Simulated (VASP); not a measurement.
# Li2GeS3 in VASP: further runs

Runs on Li2GeS3. Level: PBE+D3(BJ). Tasks: single point.

All numbers are computed with VASP 6.6.1; they aren't measurements. Logs are shortened: lines on timing, memory, paths and dates and some standing lists are left out, and cuts for length are marked.

## 1. The cell of the first run

The cell holds a disordered packing, 24 atoms: a = 8.162 Å, b = 8.112 Å, c = 8.237 Å, α = 91.18°, β = 95.36°, γ = 86.30°.

## 2. Single point, PBE+D3(BJ)

Input file INCAR:

```
SYSTEM = Li2GeS3
PREC     = Accurate       ! precision mode
ENCUT    = 520            ! plane-wave cutoff, eV
EDIFF    = 1E-6           ! SCF threshold, eV
ISMEAR   = -1             ! smearing method
SIGMA    = 0.112          ! smearing width, eV
LREAL    = Auto         
LASPH    = .TRUE.         ! aspherical terms in the spheres
NELM     = 100            ! most SCF steps
ALGO     = Normal         ! electronic algorithm
ISIF     = 2              ! what is computed and relaxed
LWAVE    = .FALSE.        ! write WAVECAR
LCHARG   = .FALSE.        ! write CHGCAR
GGA      = PE             ! functional
IVDW     = 12             ! dispersion correction
ISYM     = 0            
NBANDS   = 94             ! bands
```

Input file KPOINTS:

```
Automatic mesh
0
Gamma
  1 1 1
  0.25 0.25 0.25
```

Input file POSCAR:

```
Li2GeS3
1.0
    8.1492130000      0.2608840000     -0.3825630000
    0.2608840000      8.1074400000     -0.0781450000
   -0.3825630000     -0.0781450000      8.2274370000
Ge S Li
4 12 8
Direct
    0.4347454362      0.4604243469      0.4615253060
    0.1716675263      0.2921294664      0.2784878330
    0.8567377944      0.4120725562      0.3147060975
    0.4049113574      0.3808108379      0.8610904668
    0.6521817034      0.3636390947      0.0829856450
    0.1893161613      0.2768237128      0.5881399940
    0.9319177326      0.7039923754      0.2534182550
    0.8218696499      0.0251207183      0.7523111970
    0.0848941178      0.4220862376      0.9449915299
    0.5570297594      0.0535999992      0.7292460031
    0.1981634766      0.6476391633      0.2482991698
    0.7093834936      0.3572320311      0.5381030295
    0.1787288005      0.0348933568      0.5291865216
    0.8491654484      0.8905793961      0.9732253931
    0.6184861386      0.9014826166      0.2921026647
    0.3524707557      0.6399733850      0.6815637713
    0.5473720038      0.6964888489      0.0255953825
    0.7552966264      0.7916508051      0.5732575157
    0.1201334527      0.6783161206      0.9142126068
    0.9020575340     -0.0677160101      0.3832988534
    0.4841441987      0.0968418301      0.0654655103
    0.4246653061     -0.0290591353      0.4240346547
    0.7844343335      0.4276667215      0.8003410501
    1.0825478292      0.0216050543      0.8750539290
```

Potentials or basis: VASP PAW PBE potentials, release 64 (Ge_d, S, Li_sv).

Started as:

```sh
> cat potpaw_PBE.64/Ge_d/POTCAR potpaw_PBE.64/S/POTCAR potpaw_PBE.64/Li_sv/POTCAR > POTCAR
> mpirun -np 1 vasp_std > vasp.out
```

OUTCAR:

```text
SYSTEM = Li2GeS3
   PREC = Accurate
   ENCUT = 520
   EDIFF = 1E-6
   ISMEAR = -1
   LREAL = Auto
   LASPH = .TRUE.
   NELM = 100
   ISIF = 2
   GGA = PE
   IVDW = 12
   ISYM = 0
 IVDW          = 12

 ion  position               nearest neighbor table
   1  0.435  0.460  0.462-  12 2.37  16 2.42   6 2.86   2 2.90
   2  0.172  0.292  0.278-   6 2.55   3 2.73   1 2.90
   3  0.857  0.412  0.315-  12 2.36   5 2.46   7 2.56   2 2.73
   4  0.405  0.381  0.861-  16 2.59   5 2.59   9 2.76
   5  0.652  0.364  0.083-   3 2.46   4 2.59  21 2.63
   6  0.189  0.277  0.588-  13 2.02   2 2.55   1 2.86
   7  0.932  0.704  0.253-  20 2.13  11 2.20   3 2.56  14 2.79
   8  0.822  0.025  0.752-  14 2.13  10 2.15  24 2.27  18 2.43
   9  0.085  0.422  0.945-  19 2.14  23 2.62   4 2.76
  10  0.557  0.054  0.729-   8 2.15
  11  0.198  0.648  0.248-   7 2.20
  12  0.709  0.357  0.538-  23 2.26   3 2.36   1 2.37
  13  0.179  0.035  0.529-   6 2.02  22 2.29  20 2.63
  14  0.849  0.891  0.973-   8 2.13  24 2.45   7 2.79
  15  0.618  0.901  0.292-  22 2.05  20 2.39  21 2.59  18 2.62
  16  0.352  0.640  0.682-   1 2.42   4 2.59
  17  0.547  0.696  0.026-
  18  0.755  0.792  0.573-  20 2.41   8 2.43  15 2.62
  19  0.120  0.678  0.914-   9 2.14
  20  0.902  0.932  0.383-   7 2.13  15 2.39  18 2.41  13 2.63
  21  0.484  0.097  0.065-  15 2.59   5 2.63
  22  0.425  0.971  0.424-  15 2.05  13 2.29
  23  0.784  0.428  0.800-  12 2.26   9 2.62
  24  0.083  0.022  0.875-   8 2.27  14 2.45

IMPORTANT INFORMATION: All symmetrisations will be switched off!
NOSYMM: (Re-)initialisation of all symmetry stuff for point group C_1.

----------------------------------------------------------------------------------------

                                     Primitive cell

  volume of cell :     541.7999

  direct lattice vectors                    reciprocal lattice vectors
     8.149213000  0.260884000 -0.382563000     0.123103270 -0.003906444  0.005687006
     0.260884000  8.107440000 -0.078145000    -0.003906444  0.123478753  0.000991170
    -0.382563000 -0.078145000  8.227437000     0.005687006  0.000991170  0.121818386

  length of vectors
     8.162357958  8.112012725  8.236697195     0.123296461  0.123544507  0.121955088

  position of ions in fractional coordinates (direct lattice)
     0.434745436  0.460424347  0.461525306
     0.171667526  0.292129466  0.278487833
     0.856737794  0.412072556  0.314706098
     0.404911357  0.380810838  0.861090467
     0.652181703  0.363639095  0.082985645
     0.189316161  0.276823713  0.588139994
[... 16 lines left out ...]
     0.784434334  0.427666722  0.800341050
     0.082547829  0.021605054  0.875053929

  ion indices of the primitive-cell ions
   primitive index   ion index
                 1           1
                 2           2
                 3           3
                 4           4
                 5           5
                 6           6
[... 16 lines left out ...]
                23          23
                24          24

----------------------------------------------------------------------------------------

 KPOINTS: Automatic mesh

Automatic generation of k-mesh.
 Grid dimensions read from file:
 generate k-points for:    1    1    1

 Generating k-lattice:

  Cartesian coordinates                     Fractional coordinates (reciprocal lattice)
     0.123103270 -0.003906444  0.005687006     1.000000000  0.000000000 -0.000000000
    -0.003906444  0.123478753  0.000991170     0.000000000  1.000000000 -0.000000000
     0.005687006  0.000991170  0.121818386    -0.000000000 -0.000000000  1.000000000

  Length of vectors
     0.123296461  0.123544507  0.121955088

  Shift w.r.t. Gamma in fractional coordinates (k-lattice)
     0.250000000  0.250000000  0.250000000

 Subroutine IBZKPT returns following result:
 ===========================================

 Found      1 irreducible k-points:

 Following reciprocal coordinates:
            Coordinates               Weight
  0.250000  0.250000  0.250000      2.000000
   k-points           NKPTS =      1   k-points in BZ     NKDIM =      1   number of bands    NBANDS=     94
   number of dos      NEDOS =    301   number of ions     NIONS =     24
   total plane-waves  NPLWV = 245760
   dimension x,y,z NGX =    64 NGY =   60 NGZ =   64
   dimension x,y,z NGXF=   128 NGYF=  120 NGZF=  128
   ions per type =               4  12   8
   NGX,Y,Z   is equivalent  to a cutoff of  13.04, 12.30, 12.92 a.u.
   NGXF,Y,Z  is equivalent  to a cutoff of  26.07, 24.59, 25.83 a.u.
 SYSTEM =  Li2GeS3
   PREC   = accura    normal or accurate (medium, high low for compatibility)
   ISTART =      0    job   : 0-new  1-cont  2-samecut
   ICHARG =      2    charge: 1-file 2-atom 10-const
   ISPIN  =      1    spin polarized calculation?
   LNONCOLLINEAR =      F non collinear calculations
   LSORBIT =      F    spin-orbit coupling
   LASPH  =      T    aspherical Exc in radial PAW
   ENCUT  =  520.0 eV  38.22 Ry    6.18 a.u.  15.18 15.08 15.31*2*pi/ulx,y,z
   NELM   =    100;   NELMIN=  2; NELMDL= -5     # of ELM steps
   EDIFF  = 0.1E-05   stopping-criterion for ELM
   LREAL  =      T    real-space projection
   EDIFFG = 0.1E-04   stopping-criterion for IOM
   NSW    =      0    number of steps for IOM
   IBRION =     -1    ionic relax: 0-MD 1-quasi-New 2-CG
   NFREE  =      0    steps in history (QN), initial steepest desc. (CG)
   ISIF   =      2    stress and relaxation
   ISYM   =      0    0-nonsym 1-usesym 2-fastsym
   POTIM  = 0.5000    time-step for ionic-motion
   TEBEG  =    0.0;   TEEND  =   0.0 temperature during run
   PSTRESS=    0.0 pullay stress
   NELECT =     152.0000    total number of electrons
   NUPDOWN=      -1.0000    fix difference up-down
   EMIN   =  10.00;   EMAX   =-10.00  energy-range for DOS
   EFERMI =   0.00;   METHOD = LEGACY
   ISMEAR =    -1;   SIGMA  =   0.11  broadening in eV -4-tet -1-fermi 0-gaus
   EFERMI_NEDOS =   21; number of points for ismear=-14 and -15
   IALGO  =     38    algorithm
   IMIX   =      4    mixing-type and parameters
     AMIX     =   0.40;   BMIX     =  1.00
     AMIX_MAG =   1.60;   BMIX_MAG =  1.00
  volume/ion in A,a.u.               =      22.57       152.34
  Fermi-wavevector in a.u.,A,eV,Ry     =   1.071708  2.025234 15.627074  1.148558
  Thomas-Fermi vector in A             =   2.207456
   LORBIT       =      0    0 simple, 1 ext, 2 COOP (PROOUT), +10 PAW based schemes
   GGA     = PE    functional components
   LHFCALC =     F    Hartree Fock is set to
   AEXX    =    0.0000 exact exchange contribution
   IVDW    =    12    specifies the selected vdW correction
   LEPSILON=     F    determine dielectric tensor
   LRPA    =     F    only Hartree local field effects (RPA)
 non-spin polarized calculation
  energy-cutoff  :      520.00
  volume of cell :      541.80
 maximum number of plane-waves:     14581
 NGX is ok and might be reduce to    60
   NGX = 31   NGY = 31   NGZ = 31

 number of electron     151.9999996 magnetization

 Free energy of the ion-electron system (eV)
  ---------------------------------------------------
  ext. energy  EPLUGINS =         0.00000000
  ---------------------------------------------------
  free energy    TOTEN  =       -91.69655365 eV

  energy without entropy =      -91.63388758  energy(sigma->0) =      -91.66522062

 E-fermi :   2.8235     XC(G=0):  -8.2187

 val. band max:        2.4230271187   @ k =   0.2500   0.2500   0.2500
 cond. band min:       3.2160474707   @ k =   0.2500   0.2500   0.2500
 fundamental gap:      0.7930203520
 Fermi energy:         2.8234562801

 k-point     1 :       0.2500    0.2500    0.2500
  band No.  band energies     occupation
      1     -44.8503      2.00000
      2     -44.5291      2.00000
      3     -44.4796      2.00000
      4     -44.2002      2.00000
      5     -43.6569      2.00000
      6     -43.3847      2.00000
[... 80 lines left out ...]
     87       5.2643      0.00000
     88       5.4950      0.00000
 [bands above 88 left out]

------------------------ aborting loop because EDIFF is reached ----------------------------------------

 Edisp (eV)   -5.30998

 E8    (eV) :    -2.0758

  FORCE on cell =-STRESS in cart. coord.  units (eV):
  Direction    XX          YY          ZZ          XY          YZ          ZX
  --------------------------------------------------------------------------------------
  -------------------------------------------------------------------------------------
  Total      -8.82674    -5.75076   -10.01991    -0.75337     1.63327    -0.95856
  in kB     -26.10189   -17.00580   -29.63025    -2.22783     4.82982    -2.83461
  external pressure =      -24.25 kB  Pullay stress =        0.00 kB

 VOLUME and BASIS-vectors are now :
 -----------------------------------------------------------------------------
  energy-cutoff  :      520.00
  volume of cell :      541.80
      direct lattice vectors                 reciprocal lattice vectors
     8.149213000  0.260884000 -0.382563000     0.123103270 -0.003906444  0.005687006
     0.260884000  8.107440000 -0.078145000    -0.003906444  0.123478753  0.000991170
    -0.382563000 -0.078145000  8.227437000     0.005687006  0.000991170  0.121818386

 POSITION                                       TOTAL-FORCE (eV/Angst)
 -----------------------------------------------------------------------------------
      3.48639      3.81022      3.59487        -0.193833      0.623106     -0.213633
      1.36863      2.39145      2.20274        -0.152637      0.716642     -0.841820
      6.96885      3.53977      2.22927        -0.246152      0.239403     -0.832012
      3.06963      3.12575      6.89991        -1.516776      0.103615     -0.550520
      5.37789      3.11184      0.40484         0.060554      0.719941      0.096454
      1.39000      2.24776      4.74483        -0.004611      1.281778      0.379317
[... 16 lines left out ...]
      6.19791      3.60939      6.25124         0.662170     -0.312056      0.903948
      0.34357      0.12832      7.16618         0.207279      0.804561      0.084160
 -----------------------------------------------------------------------------------
    total drift:                                0.000409      0.004249      0.003661

  FREE ENERGIE OF THE ION-ELECTRON SYSTEM (eV)
  ---------------------------------------------------
  free  energy   TOTEN  =       -97.0065371126 eV

  energy  without entropy=      -96.9438710408  energy(sigma->0) =      -96.97520408
```

Run time: 66 s. Hardware: 1 thread of Intel Xeon 6975P-C (Granite Rapids), shared host; peak memory 0.52 GiB.

Results:

```
Free energy                : -97.0065 eV
Largest force              : 1.965 eV/Å
Dispersion energy per atom : -0.221 eV
```

Forces in eV/Å, atoms in the order of the input:
```
Ge  -0.194  0.623 -0.214
Ge  -0.153  0.717 -0.842
Ge  -0.246  0.239 -0.832
Ge  -1.517  0.104 -0.551
S    0.061  0.720  0.096
S   -0.005  1.282  0.379
S    0.714 -1.482  0.127
S   -1.725 -0.165 -0.330
S    0.201 -1.947 -0.176
S    0.248  0.014  0.093
S   -0.670  0.058  0.304
S    0.638  0.362 -0.268
S   -0.697 -0.922  0.094
S    1.325 -0.511 -0.622
S    0.600 -0.693 -0.883
S    0.554 -0.719  0.786
Li   0.493  0.091  0.447
Li  -0.797 -0.057 -0.061
Li  -0.127  0.346  0.207
Li   0.076  1.402 -0.027
Li   1.003 -0.048  0.217
Li  -0.652  0.096  1.064
Li   0.662 -0.312  0.904
Li   0.207  0.805  0.084
```

Caveat: the k points lie up to 0.78 Å⁻¹ apart; the cutoff is under 1.25 times the usual one of these potentials, so pressure, stress and relaxed cells hold a basis-set (Pulay) error; the atoms stand as in a frame of molecular dynamics.

[end of part 1 of 3]
